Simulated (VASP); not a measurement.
Calculation: PBE GGA with D3 dispersion (Becke-Johnson damping), VASP's PBE PAW potentials (set 64) (plane waves; VASP 6.6.1).

VASP input:

### INCAR
```
SYSTEM = Zr
PREC = Accurate
ENCUT = 520
EDIFF = 1E-7
NELM = 100
ALGO = Normal
LREAL = .FALSE.
LASPH = .TRUE.
ISMEAR = 0
SIGMA = 0.05
GGA = PE
IVDW = 12
LMAXMIX = 4
LWAVE = .FALSE.
LCHARG = .FALSE.
LORBIT = 11
ICHARG = 11
```

**POSCAR**
```
Zr
1.0
  1.5897153766  -2.7534677502   0.0000000000
  1.5897153766   2.7534677502   0.0000000000
  0.0000000000   0.0000000000   5.1252327099
Zr
2
direct
  0.3333330000   0.6666670000   0.2500000000
  0.6666670000   0.3333330000   0.7500000000
```

File KPOINTS:
```
k-points along high-symmetry lines
10
Line-mode
Reciprocal
  0.000000   0.000000   0.000000 ! GAMMA
  0.000000   0.500000   0.000000 ! M

  0.000000   0.500000   0.000000 ! M
 -0.333333   0.666667   0.000000 ! K

 -0.333333   0.666667   0.000000 ! K
  0.000000   0.000000   0.000000 ! GAMMA

  0.000000   0.000000   0.000000 ! GAMMA
  0.000000   0.000000   0.500000 ! A

  0.000000   0.000000   0.500000 ! A
  0.000000   0.500000   0.500000 ! L

  0.000000   0.500000   0.500000 ! L
 -0.333333   0.666667   0.500000 ! H

 -0.333333   0.666667   0.500000 ! H
  0.000000   0.000000   0.500000 ! A

  0.000000   0.500000   0.500000 ! L
  0.000000   0.500000   0.000000 ! M

 -0.333333   0.666667   0.500000 ! H
 -0.333333   0.666667   0.000000 ! K
```

POTCAR, in this order: Zr_sv (PBE.64 set). Program: vasp_std. Read from the step before: CHGCAR.

The resulting files:

**OUTCAR**
```
 ion  position               nearest neighbor table
   1  0.333  0.667  0.250-   2 3.15   2 3.15   2 3.15   2 3.15   2 3.15   2 3.15
   2  0.667  0.333  0.750-   1 3.15   1 3.15   1 3.15   1 3.15   1 3.15   1 3.15
  LATTYP: Found a hexagonal cell.
 ALAT       =     3.1794307085
 C/A-ratio  =     1.6119969831
 Subroutine PRICEL returns:
 Original cell was already a primitive cell.
 Subroutine GETGRP returns: Found 24 space group operations
The static configuration has the point symmetry D_3d.
 The point group associated with its full space group is D_6h.
The dynamic configuration has the point symmetry D_3d.
 Subroutine INISYM returns: Found 24 space group operations
   k-points           NKPTS =     90   k-points in BZ     NKDIM =     90   number of bands    NBANDS=     16
   number of dos      NEDOS =    301   number of ions     NIONS =      2
   total plane-waves  NPLWV =  23040
   dimension x,y,z NGX =    24 NGY =   24 NGZ =   40
   dimension x,y,z NGXF=    48 NGYF=   48 NGZF=   80
   ions per type =               2
   PREC   = accura    normal or accurate (medium, high low for compatibility)
   ISTART =      0    job   : 0-new  1-cont  2-samecut
   ICHARG =     11    charge: 1-file 2-atom 10-const
   ISPIN  =      1    spin polarized calculation?
   LNONCOLLINEAR =      F non collinear calculations
   LSORBIT =      F    spin-orbit coupling
   INIWAV =      1    electr: 0-lowe 1-rand  2-diag
   ENCUT  =  520.0 eV  38.22 Ry    6.18 a.u.   5.91  5.91  9.53*2*pi/ulx,y,z
   NELM   =    100;   NELMIN=  2; NELMDL= -5     # of ELM steps
   EDIFF  = 0.1E-06   stopping-criterion for ELM
   LREAL  =      F    real-space projection
   NLSPLINE    = F    spline interpolate recip. space projectors
   LMAXMIX     =    4 max onsite mixed and CHGCAR
   VOSKOWN=      0    Vosko Wilk Nusair interpolation
   EDIFFG = 0.1E-05   stopping-criterion for IOM
   NSW    =      0    number of steps for IOM
   NBLOCK =      1;   KBLOCK =      1    inner block; outer block
   IBRION =     -1    ionic relax: 0-MD 1-quasi-New 2-CG
   NFREE  =      0    steps in history (QN), initial steepest desc. (CG)
   ISIF   =      2    stress and relaxation
   ISYM   =      2    0-nonsym 1-usesym 2-fastsym
...
```

**OSZICAR**
```
       N       E                     dE             d eps       ncg     rms          rms(c)
DAV:   1     0.222768152513E+03    0.22277E+03   -0.13916E+04  2880   0.150E+03
DAV:   2    -0.214153167103E+01   -0.22491E+03   -0.22282E+03  3600   0.417E+02
DAV:   3    -0.167505232165E+02   -0.14609E+02   -0.14521E+02  5520   0.787E+01
DAV:   4    -0.170307189760E+02   -0.28020E+00   -0.27986E+00  3088   0.122E+01
DAV:   5    -0.170399853924E+02   -0.92664E-02   -0.92663E-02  4528   0.139E+00
DAV:   6    -0.170400305556E+02   -0.45163E-04   -0.45163E-04  3256   0.132E-01
DAV:   7    -0.170400316319E+02   -0.10763E-05   -0.10777E-05  4688   0.146E-02
DAV:   8    -0.170400316405E+02   -0.86543E-08   -0.80296E-08  2912   0.183E-03
   1 F= -.18138274E+02 E0= -.18136511E+02  d E =-.352568E-02
```

OUTCAR:
```
 val. band max:        9.4809674498   @ k =  -0.0741   0.1481   0.0000

 cond. band min:       9.4969465934   @ k =  -0.3333   0.6667   0.2778



 k-point     1 :       0.0000    0.0000    0.0000
  band No.  band energies     occupation
      1     -39.3520      2.00000
      2     -39.1800      2.00000
      3     -17.9323      2.00000
      4     -16.9529      2.00000
      5     -16.9529      2.00000
      6     -16.8267      2.00000
      7     -16.8045      2.00000
      8     -16.8045      2.00000
      9       3.6929      2.00000
     10       6.2774      2.00000
     11      10.3032      0.00000
     12      10.3032      0.00000
     13      10.3341      0.00000
     14      10.6309      0.00000
     15      11.0042      0.00000
     16      11.0042      0.00000

 k-point     2 :       0.0000    0.0556    0.0000
  band No.  band energies     occupation
      1     -39.3478      2.00000
      2     -39.1780      2.00000
      3     -17.9217      2.00000
      4     -16.9777      2.00000
      5     -16.9608      2.00000
      6     -16.8309      2.00000
      7     -16.8303      2.00000
      8     -16.8079      2.00000
      9       3.7846      2.00000
     10       6.3631      2.00000
     11      10.0003      0.00000
     12      10.3882      0.00000
     13      10.4400      0.00000
     14      10.5844      0.00000
     15      10.9207      0.00000
     16      11.0844      0.00000

 k-point     3 :       0.0000    0.1111    0.0000
  band No.  band energies     occupation
      1     -39.3356      2.00000
      2     -39.1726      2.00000
      3     -17.8904      2.00000
      4     -17.0490      2.00000
      5     -16.9834      2.00000
      6     -16.9034      2.00000
      7     -16.8436      2.00000
      8     -16.8177      2.00000
      9       4.0518      2.00000
     10       6.6040      2.00000
     11       9.6180      0.00047
     12       9.9542      0.00000
     13      10.6408      0.00000
     14      10.6600      0.00000
...
```

The density is held fixed in this step, so its total energy and stress have no physical meaning.

The crystal is Zr in the hcp structure. It was relaxed first. It is a metal: the "val. band max" and "cond. band min" lines only give the highest filled and lowest empty levels among the sampled points of the path, not the edges of a gap.
